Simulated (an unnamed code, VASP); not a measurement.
## Cross-check of TaO2 between VASP and the unnamed code

Aim: how closely do two programs agree when they are given the same cell, functional and k mesh? Of the first pair: The structure shown is the start of the unnamed-code relaxation below; VASP solves that cell, so the two are compared at the walk's first step.

Main program and level: unnamed code; plane waves, with VASP 6.6.1 beside it; PBE.

### 1. Set-up

The cell holds 3 atoms: 1 Ta and 2 O. Cell: a = 2.960 Å, b = 2.960 Å, c = 28.700 Å, α = 90.0°, β = 90.0°, γ = 120.0°. Vacuum lies along c. The height across the vacuum is the one that the program set for its solve, not the one typed.

### 2. The unnamed code: relaxation, PBE

The unnamed code runs on its default PAW (the set named soft_2) files.

The two programs are compared at the cell with which this relaxation starts, whose forces are those of its first step.

input.yaml reads:

```yaml
crystal:
  lattice:
    - [2.96, 0.0, 0.0]
    - [-1.48, 2.56344, 0.0]
    - [0.0, 0.0, 20.0]
  atoms:
    - { symbol: Ta, position: [0.333333, 0.666667, 0.5] }
    - { symbol: O, position: [0.666667, 0.333333, 0.56125] }
    - { symbol: O, position: [0.666667, 0.333333, 0.43875] }
  periodic: [true, true, false]
kpoints:
  mp_grid: { grid: [9, 9, 1] }
hamiltonian:
  xc: pbe
scf:
  occupations: { method: gaussian, width: 0.1 }
output:
  forces: true
  stress: true
  eigenvalues: true
relax:
  adjacent_minimum: "off"
  f_tol: 0.05
  max_steps: 80
  cell: { stress_2d_tol: 0.02 }
```

On the command line:

```sh
> dft run input.yaml --threads 8 --pin off --max-ram 14336MiB --backend cpu --events-out ev --progress --plain --runs-dir out
```

Numbers of over 12 decimals in the logs are rounded to 6 here.

Output:

```text
Warning: crystal.periodic: the lattice vector that does not repeat stood 0.000° off the slab's normal, 20.000 Å along it as the deck builds it. The run solves the slab on a vector along the normal, 28.700 Å long, with every atom where it was (on the deck's vector they left 17.55 Å outside them, and the widest stretch free of ions among them is 1.23 Å). A fractional position that the run reports is one of the run's ce [...]
Warning: the atoms were moved onto the symmetric positions of the space group found under crystal.symmetry.tolerance 1.0e-5 (fractional; no operation is sought that the atoms, as they stand in a round, miss by more than twice it, and no atom is moved by as much as it), and the run uses the moved positions. Before a round's move an operation carried an atom to 3.95e-6 Å from where it should land, the largest such dist [...]
[...]
SCF iter   4: F=-11069.076039 eV  HF=-11069.076039 eV  |F-HF|=3.42e-7  |Δ(HF+E_count)|=   1.01e-6  Δρ=4.07e-6  dr2=3.01e-8  ethr=5.39e-10  ⟨swp⟩=10.9  Hψ=1293  notcnv=0
SCF 4 converged in 4 iterations: F = -11069.076039 eV  dr2 = 3.01e-8
relax step   4: F+E_penalty+E_count = -11069.07603935 eV  Δ(F+E_penalty+E_count) = +1.074e-4 eV  max|allowed force component| = 8.143e-3 eV/Å  Δτ_max = 0.0023 Å  P = -0.019 N/m  Ω = 219.993 Å³  energy of the carried Pulay correction = -1.587e-3 eV  fix = [c, alpha, beta]  reactions: c -0.000 N/m  (4 SCF iters, dr2 threshold 1.35e-7 eV, accepted)
[...]
relax step   5: F+E_penalty+E_count = -11069.07782480 eV  Δ(F+E_penalty+E_count) = -1.785e-3 eV  max|allowed force component| = 7.934e-3 eV/Å  Δτ_max = 0.0000 Å  P = +0.026 N/m  Ω = 219.993 Å³  fix = [c, alpha, beta]  reactions: c +0.000 N/m  stress off target by 2.58e-2 N/m on what of the cell is left free  SCF on the basis re-selected at this cell (its energy is not comparable with the rows above)  (8 SCF iters)
[...]
relax step   6: F+E_penalty+E_count = -11069.07779072 eV  Δ(F+E_penalty+E_count) = +3.408e-5 eV  max|allowed force component| = 1.509e-4 eV/Å  Δτ_max = 0.0004 Å  P = +0.001 N/m  Ω = 220.049 Å³  energy of the carried Pulay correction = -3.884e-5 eV  fix = [c, alpha, beta]  reactions: c +0.000 N/m  (5 SCF iters, dr2 threshold 1.07e-9 eV, accepted)
[...]
relax step   7: F+E_penalty+E_count = -11069.07782598 eV  Δ(F+E_penalty+E_count) = -3.527e-5 eV  max|allowed force component| = 1.513e-4 eV/Å  Δτ_max = 0.0000 Å  P = +0.002 N/m  Ω = 220.049 Å³  fix = [c, alpha, beta]  reactions: c +0.000 N/m  stress off target by 1.96e-3 N/m on what of the cell is left free  SCF on the basis re-selected at this cell (its energy is not comparable with the rows above)  (6 SCF iters)
basis re-selected at this cell: Δ(F+E_penalty+E_count) = -3.527e-5 eV, ΔP = +0.001 N/m vs the last step (what re-selecting the basis moved, of the pressure what is left beyond the Pulay correction that the steps carried, after the strain that the cell walked since its last selection, with what the two solves' SCF thresholds leave and, on support functions, any second-order correction that the steps lacked; it is no m [...]
SCF converged after 6 iterations
Free energy (F): -11069.077826 eV
Harris-Foulkes:  -11069.077826 eV  (|F-HF|=9.82e-11)
Internal energy: -11069.059141 eV  (E = F + TS)
E sigma→0 (E₀):  -11069.068484 eV
Entropy (-TS):   -0.018685 eV (-6.228 meV/atom)
Fermi energy:    -6.785167 eV
--- Per-component energies (eV) ---
  E_band       = -644.549740
  E_kinetic    = 715.093666
  E_local      = -46160.994359  (includes V_loc(G=0)·N_el)
  E_nonlocal   = 110.062672
  E_hartree    = 22633.557439
  E_xc         = -365.527712
  E_vxc        = -391.639358  (∫ρ·V_xc dr)
  E_paw        = -8712.515264  (= ΣΔE_a)
  E_vpaw       = -184.192430  (= ΣTr[D̂ρ^β])
  E_aug_tail   = 0.005158  (compensation charges beyond the density's cutoff)
  E_ewald      = 20711.259258
  E_smearing   = -0.018685  (= −TS)
  E_closure    = -0.000000  (closes the sum)
  Σ components = -11069.077826   (vs F -11069.077826, Δ=0.00e0)
--- Forces (eV/Å), atoms counted from 1 ---
  atom   1  Ta    -0.00000000    -0.00000000    -0.00000000
  atom   2  O     -0.00000000    -0.00000000    -0.00015130
  atom   3  O     -0.00000000    -0.00000000     0.00015130
  max |Σ_I F_I| component: 5.18e-16 eV/Å
--- 2D stress c σ (N/m, compression-positive) ---
        0.001957       0.000000       0.000000
       -0.000000       0.001957       0.000000
        0.000000       0.000000       0.000000
  P = ½ c Tr σ = 0.0020 N/m
--- Band table (eV; the first three rows and the last of 12) ---
  k-point 0: bands = ["-75.2550", "-41.9598", "-41.3832", "-41.3832", "-26.6108", "-24.5676", "-13.4759", "-11.7662", "-11.7662", "-10.3997", "-10.3997", "-9.0393", "-4.9644", "-3.3760", "-2.9657", "-2.9657", "-2.2495"]
  k-point 1: bands = ["-75.2471", "-41.9332", "-41.5104", "-41.4086", "-26.4435", "-24.6295", "-13.2442", "-12.1244", "-11.5624", "-10.6539", "-10.5870", "-8.9044", "-5.3075", "-2.8999", "-2.8862", "-2.5920", "-2.5311"]
  k-point 2: bands = ["-75.2272", "-41.8650", "-41.8202", "-41.4720", "-26.0412", "-24.7870", "-13.0771", "-12.3160", "-11.1275", "-11.0491", "-11.0130", "-8.8208", "-6.2295", "-2.6429", "-2.6210", "-2.2393", "-1.2264"]
  k-point 11: bands = ["-75.1791", "-42.1795", "-41.9789", "-41.6970", "-25.1356", "-25.1312", "-13.3978", "-12.1312", "-11.5374", "-11.3269", "-10.1419", "-9.1990", "-6.8213", "-4.0725", "-1.1369", "-0.3076", "0.0657"]
--- Relaxed structure (5 steps of the walk, 5 accepted, 2 SCFs on fresh bases) ---
  F+E_penalty+E_count = -11069.07782598 eV   max|allowed force component| = 1.513e-4 eV/Å   (the final SCF, on the basis selected at the relaxed cell)
  cell:  # Å, volume = 220.0487 Å³
    - [2.975453, 0.0, 0.0]
    - [-1.487727, 2.576818, 0.0]
    - [0.0, 0.0, 28.700000]
  atoms:
    - { symbol: Ta, position: [0.333333, 0.666667, 0.348432] }
    - { symbol: O, position: [0.666667, 0.333333, 0.389620] }
    - { symbol: O, position: [0.666667, 0.333333, 0.307245] }
```

The job ended after 7.4 s (8 threads of Arm Neoverse V2, shared host; peak memory 0.54 GiB).

### 3. VASP: single point, PBE, start cell, pair 1

The same cell, functional, mesh and smearing now go to VASP, with its own data sets.

Lines of VASP's logs that name or quote its potential files are left out.

INCAR reads:

```
SYSTEM = TaO2
PREC = Accurate
ENCUT = 520
EDIFF = 1E-06
NELM = 120
ISMEAR = 0
SIGMA = 0.1
LREAL = .FALSE.
ALGO = Normal
GGA = PE
NBANDS = 17
LASPH = .TRUE.
LORBIT = 11
LWAVE = .FALSE.
LCHARG = .FALSE.
ISIF = 2
LDIPOL = .TRUE.
IDIPOL = 3
DIPOL = 0.5 0.5 0.348
LVHAR = .TRUE.
GGA_COMPAT = .FALSE.
NELMDL = -8
KPAR = 2
```

POSCAR reads:

```
TaO2
1.0
    2.9600030000      0.0000000000      0.0000000000
   -1.4800010000      2.5634380000      0.0000000000
    0.0000000000      0.0000000000     28.7000000000
Ta O
1 2
Direct
    0.3333330907      0.6666664066      0.3484320557
    0.6666664240      0.3333330733      0.3911149826
    0.6666664240      0.3333330733      0.3057491289
```

KPOINTS reads:

```
Automatic mesh
0
Gamma
9 9 1
0 0 0
```

The projector-augmented-wave data sets are Ta_pv and O (PBE family, release 64).

On the command line:

```sh
> mpirun -np 2 vasp_std
```

Output:

```text
[banner, memory and clock lines left out]
running    2 mpi-ranks, on    1 nodes
 distrk:  each k-point on    1 cores,    2 groups
 distr:  one band on    1 cores,    1 groups

 POSCAR found type information on POSCAR TaO
 POSCAR found :  2 types and       3 ions
 LDA part: xc-table for (Slater+PW92), standard interpolation
 POSCAR, INCAR and KPOINTS ok, starting setup
 FFT: planning ... GRIDC
 FFT: planning ... GRID_SOFT
 FFT: planning ... GRID
 WAVECAR not read
 entering main loop
       N       E                     dE             d eps       ncg     rms          rms(c)
DAV:   1     0.166537422478E+03    0.16654E+03   -0.10883E+04   512   0.996E+02
DAV:   2    -0.135827870766E+02   -0.18012E+03   -0.17720E+03   569   0.243E+02
DAV:   3    -0.330023227451E+02   -0.19420E+02   -0.19331E+02   535   0.859E+01
DAV:   4    -0.333082082818E+02   -0.30589E+00   -0.30437E+00   570   0.117E+01
DAV:   5    -0.333112325347E+02   -0.30243E-02   -0.30227E-02   550   0.114E+00
DAV:   6    -0.333113044037E+02   -0.71869E-04   -0.71826E-04   592   0.150E-01
DAV:   7    -0.333113061242E+02   -0.17205E-05   -0.17158E-05   551   0.209E-02
DAV:   8    -0.333113061930E+02   -0.68854E-07   -0.68641E-07   480   0.381E-03    0.261E+01
DAV:   9    -0.290235398778E+02    0.42878E+01   -0.26727E+01   473   0.403E+01    0.110E+01
DAV:  10    -0.287262530625E+02    0.29729E+00   -0.38931E+00   426   0.145E+01    0.775E+00
DAV:  11    -0.286058178585E+02    0.12044E+00   -0.68203E-01   438   0.724E+00    0.143E+00
DAV:  12    -0.285981811096E+02    0.76367E-02   -0.38145E-02   451   0.184E+00    0.233E-01
DAV:  13    -0.285980914148E+02    0.89695E-04   -0.19225E-03   589   0.384E-01    0.933E-02
DAV:  14    -0.285980706576E+02    0.20757E-04   -0.22168E-04   514   0.112E-01    0.289E-02
DAV:  15    -0.285980846974E+02   -0.14040E-04   -0.54926E-05   521   0.562E-02    0.106E-02
DAV:  16    -0.285981021016E+02   -0.17404E-04   -0.73095E-06   532   0.226E-02    0.488E-03
DAV:  17    -0.285981783845E+02   -0.76283E-04   -0.23482E-05   465   0.197E-02    0.273E-03
DAV:  18    -0.285982146999E+02   -0.36315E-04   -0.17549E-06   440   0.652E-03    0.211E-03
DAV:  19    -0.285982338126E+02   -0.19113E-04   -0.10045E-06   425   0.379E-03    0.118E-03
DAV:  20    -0.285982536818E+02   -0.19869E-04   -0.50868E-07   366   0.255E-03    0.566E-04
DAV:  21    -0.285982607917E+02   -0.71098E-05   -0.22776E-07   373   0.151E-03    0.363E-04
DAV:  22    -0.285982647709E+02   -0.39792E-05   -0.15285E-07   369   0.144E-03    0.108E-04
DAV:  23    -0.285982661634E+02   -0.13925E-05   -0.29315E-08   318   0.604E-04    0.157E-04
DAV:  24    -0.285982669899E+02   -0.82649E-06   -0.23084E-08   332   0.599E-04
   1 F= -.28598267E+02 E0= -.28587692E+02  d E =-.211492E-01
```

Parts of OUTCAR (step 3):

```text
ion  position               nearest neighbor table
   1  0.333  0.667  0.348-   3 2.10   2 2.10   3 2.10   2 2.10   3 2.10   2 2.10
   2  0.667  0.333  0.391-   1 2.10   1 2.10   1 2.10
   3  0.667  0.333  0.306-   1 2.10   1 2.10   1 2.10

  LATTYP: Found a hexagonal cell.
 ALAT       =     2.9600030000
 C/A-ratio  =     9.6959361190

 Subroutine GETGRP returns: Found 12 space group operations
 (whereof  6 operations were pure point group operations)

The static configuration has the point symmetry C_3v.
 The point group associated with its full space group is D_3h.

 Found     12 irreducible k-points:

   k-points           NKPTS =     12   k-points in BZ     NKDIM =     12   number of bands    NBANDS=     17

   dimension x,y,z NGX =    24 NGY =   24 NGZ =  216
   dimension x,y,z NGXF=    48 NGYF=   48 NGZF=  432

   ENCUT  =  520.0 eV  38.22 Ry    6.18 a.u.   5.50  5.50 53.36*2*pi/ulx,y,z

   NELECT =      23.0000    total number of electrons

 k-points in reciprocal lattice and weights: Automatic mesh
   0.00000000  0.00000000  0.00000000       0.012
   0.11111111  0.00000000  0.00000000       0.074
   0.22222222 -0.00000000  0.00000000       0.074
   0.33333333 -0.00000000  0.00000000       0.074
   0.44444444 -0.00000000  0.00000000       0.074
   0.11111111  0.11111111  0.00000000       0.074
   0.22222222  0.11111111  0.00000000       0.148
   0.33333333  0.11111111  0.00000000       0.148
   0.44444444  0.11111111  0.00000000       0.074
   0.22222222  0.22222222  0.00000000       0.074
   0.33333333  0.22222222  0.00000000       0.148
   0.33333333  0.33333333  0.00000000       0.025

 dipolmoment           0.000000      0.000000      0.000002 electrons x Angstroem

 average (electrostatic) potential at core
       1 -48.6175       2 -80.8167       3 -80.8167

 E-fermi :  -5.2983

 k-point     1 :       0.0000    0.0000    0.0000
  band No.  band energies     occupation
    ...
      7      -9.8637      2.00000
      8      -9.8637      2.00000
      9      -8.5964      2.00000
     10      -8.5964      2.00000
     11      -7.5200      2.00000
     12      -3.5886      0.00000
     13      -1.7137      0.00000
     14      -1.6723      0.00000
     15      -1.6723      0.00000
     16      -0.6657      0.00000
    ...

 k-point     2 :       0.1111    0.0000    0.0000
  band No.  band energies     occupation
    ...
      7     -10.2546      2.00000
      8      -9.6645      2.00000
      9      -8.9003      2.00000
     10      -8.7852      2.00000
     11      -7.3650      2.00000
     12      -3.9358      0.00000
     13      -1.5852      0.00000
     14      -1.4007      0.00000
     15      -1.0903      0.00000
     16      -0.9378      0.00000
    ...

 k-point     3 :       0.2222   -0.0000    0.0000
  band No.  band energies     occupation
    ...
      7     -10.5592      2.00000
      8      -9.4300      2.00000
      9      -9.2140      2.00000
     10      -9.1702      2.00000
     11      -7.2956      2.00000
     12      -4.8146      0.00000
     13      -1.2587      0.00000
     14      -1.0266      0.00000
     15      -0.8867      0.00000
     16       0.2999      0.00000
    ...

  Total        0.1574174      0.1574174     -2.2119600      0.0000000      0.0000000      0.0000000
  in kB        1.1581541      1.1581543    -16.2738750      0.0000002      0.0000000      0.0000000
  external PRESSURE =      -4.6525222 kB  Pullay stress =       0.0000000 kB

  energy-cutoff  :      520.00
  volume of cell :      217.77
      direct lattice vectors                 reciprocal lattice vectors
     2.960003000  0.000000000  0.000000000     0.337837495  0.195050487  0.000000000
    -1.480001000  2.563438000  0.000000000     0.000000000  0.390101106  0.000000000
     0.000000000  0.000000000 28.700000000     0.000000000  0.000000000  0.034843206

 POSITION                                       TOTAL-FORCE (eV/Angst)
 -----------------------------------------------------------------------------------
      0.00000      1.70896     10.00000        -0.000000      0.000000     -0.000000
      1.48000      0.85448     11.22500        -0.000000     -0.000000     -0.881641
      1.48000      0.85448      8.77500         0.000000     -0.000000      0.881641
 -----------------------------------------------------------------------------------
    total drift:                                0.000858      0.001663      0.000030

  FREE ENERGIE OF THE ION-ELECTRON SYSTEM (eV)
  ---------------------------------------------------
  free  energy   TOTEN  =       -28.5982669899 eV

  energy  without entropy=      -28.5771177581  energy(sigma->0) =      -28.58769237

 vacuum level on the upper side and lower side of the slab         1.771         1.771

 total charge
# of ion       s       p       d       tot
------------------------------------------
    1        0.305   6.268   2.277   8.850
    2        1.576   3.423   0.000   4.999
    3        1.576   3.423   0.000   4.999
--------------------------------------------------
tot          3.456  13.115   2.277  18.848

[... 3 further parts left out ...]
```

The run ends at a pressure of -0.47 GPa, with forces up to 0.88 eV/Å.

### 4. Side by side

Known differences besides the potentials themselves: the unnamed code cuts the interaction across the vacuum, VASP repeats the sheet with a dipole correction (LDIPOL); the data sets hold 25 valence electrons in the unnamed code (on its default PAW (the set named soft_2) files) and 23 in VASP; the unnamed code takes its cutoff from its data sets, VASP runs at 520 eV. Total energies have different zeros and are not compared.

Forces (eV/Å; atoms numbered as in POSCAR):

```
atom       unnamed x, y, z          VASP x, y, z
 Ta1   0.000, 0.000, 0.000   0.000, 0.000, 0.000
  O2  0.000, 0.000, -0.963  0.000, 0.000, -0.882
  O3   0.000, 0.000, 0.963   0.000, 0.000, 0.882
```

The forces differ by 39 meV/Å r.m.s., which is 9.3 % of the r.m.s. force of 0.416 eV/Å (both taken over all components). Where the cell holds vacuum, a pressure given here is an average over it and none of the material.

### 5. Further runs

Further runs change the set-up of one program: the unnamed code's method, potentials or start, or VASP's data sets, cutoff or form of LDA. The table gives that difference for each run.

| run | r.m.s. force difference (meV/Å) |
| --- | --- |
| as above | 39 |
| VASP with the data sets Ta_sv_GW and O | 18 |

### 6. The unnamed code: relaxation, PBE

This run makes the geometry at which the two programs are then compared.

The structure compared here is the end of the unnamed-code relaxation.

This is the run of step 2 again, met here at its other cell.

### 7. VASP: single point, PBE, relaxed cell, pair 2

The same cell, functional, mesh and smearing now go to VASP, with its own data sets.

INCAR is that of step 3.

POSCAR reads:

```
TaO2
1.0
    2.9754534024      0.0000000000      0.0000000000
   -1.4877267012      2.5768182343      0.0000000000
    0.0000000000      0.0000000000     28.7000000000
Ta O
1 2
Direct
    0.3333333333      0.6666666667      0.3484320557
    0.6666666666      0.3333333334      0.3896195024
    0.6666666666      0.3333333334      0.3072446089
```

KPOINTS is that of step 3.

On the command line:

```sh
> mpirun -np 2 vasp_std
```

Output:

```text
[... set-up lines as in an earlier step ...]
 entering main loop
       N       E                     dE             d eps       ncg     rms          rms(c)
DAV:   1     0.175770701042E+03    0.17577E+03   -0.10843E+04   504   0.993E+02
DAV:   2    -0.107370935752E+02   -0.18651E+03   -0.17818E+03   561   0.243E+02
DAV:   3    -0.331232900885E+02   -0.22386E+02   -0.22208E+02   545   0.909E+01
DAV:   4    -0.334254066426E+02   -0.30212E+00   -0.30110E+00   604   0.119E+01
[...]
DAV:  23    -0.286359802309E+02   -0.10490E-05   -0.14871E-08   303   0.429E-04    0.101E-04
DAV:  24    -0.286359814478E+02   -0.12169E-05   -0.34796E-08   344   0.561E-04    0.937E-05
DAV:  25    -0.286359815430E+02   -0.95271E-07   -0.13413E-09   255   0.251E-04
   1 F= -.28635982E+02 E0= -.28626678E+02  d E =-.186063E-01
```

OUTCAR, selected parts (step 7):

```text
  Total        0.2309434      0.2309434      0.1483568      0.0000000      0.0000000      0.0000000
  in kB        1.6815019      1.6815019      1.0801875      0.0000000      0.0000000      0.0000000
  external PRESSURE =       1.4810638 kB  Pullay stress =       0.0000000 kB

 POSITION                                       TOTAL-FORCE (eV/Angst)
 -----------------------------------------------------------------------------------
     -0.00000      1.71788     10.00000         0.000000      0.000000      0.000000
      1.48773      0.85894     11.18208        -0.000000     -0.000000      0.084986
      1.48773      0.85894      8.81792         0.000000     -0.000000     -0.084986
 -----------------------------------------------------------------------------------
    total drift:                                0.000001     -0.000000      0.000029

  FREE ENERGIE OF THE ION-ELECTRON SYSTEM (eV)
  ---------------------------------------------------
  free  energy   TOTEN  =       -28.6359815430 eV

  energy  without entropy=      -28.6173752601  energy(sigma->0) =      -28.62667840

[... 1 part as in an earlier step ...]

[... 2 further parts left out ...]
[key lines of the parts left out:]
E-fermi :  -5.0834
```

The run ends at a pressure of 0.15 GPa, with forces up to 0.085 eV/Å.

### 8. Comparison

What differs besides the data sets and the points named for the pairs above, as far as they apply: the data sets hold 25 valence electrons in the unnamed code (on its default PAW (the set named soft_2) files) and 23 in VASP. Total energies have different zeros and are not compared.

Forces (eV/Å; atoms numbered as in POSCAR):

| atom | unnamed code x, y, z | VASP x, y, z |
| --- | --- | --- |
| Ta1 | 0.000, 0.000, 0.000 | 0.000, 0.000, 0.000 |
| O2 | 0.000, 0.000, 0.000 | 0.000, 0.000, 0.085 |
| O3 | 0.000, 0.000, 0.000 | 0.000, 0.000, -0.085 |

The forces differ by 40 meV/Å r.m.s., where the r.m.s. force is 0.000 eV/Å in the unnamed code and 0.040 eV/Å in VASP: the atoms lie near their places of rest in the unnamed code, so a percentage would say little (all taken over all components). Where the cell holds vacuum, a pressure given here is an average over it and none of the material.

(Part 1 of 2 ends here.)

[Lines on the potential files, build, host, timing and source positions are cut from VASP's logs without a mark.]

[Logs are printed without paths, hosts, clocks, repeated set-up lines and the standing remarks that a program may print on its own settings, such as how far it seeks lower states.]

[Hosts, paths, dates, database ids (printed as entryN), source tags and the programs' standing remarks are cut or masked in the printed files.]

[VASP runs that did not converge can be left out without a line of their own.]
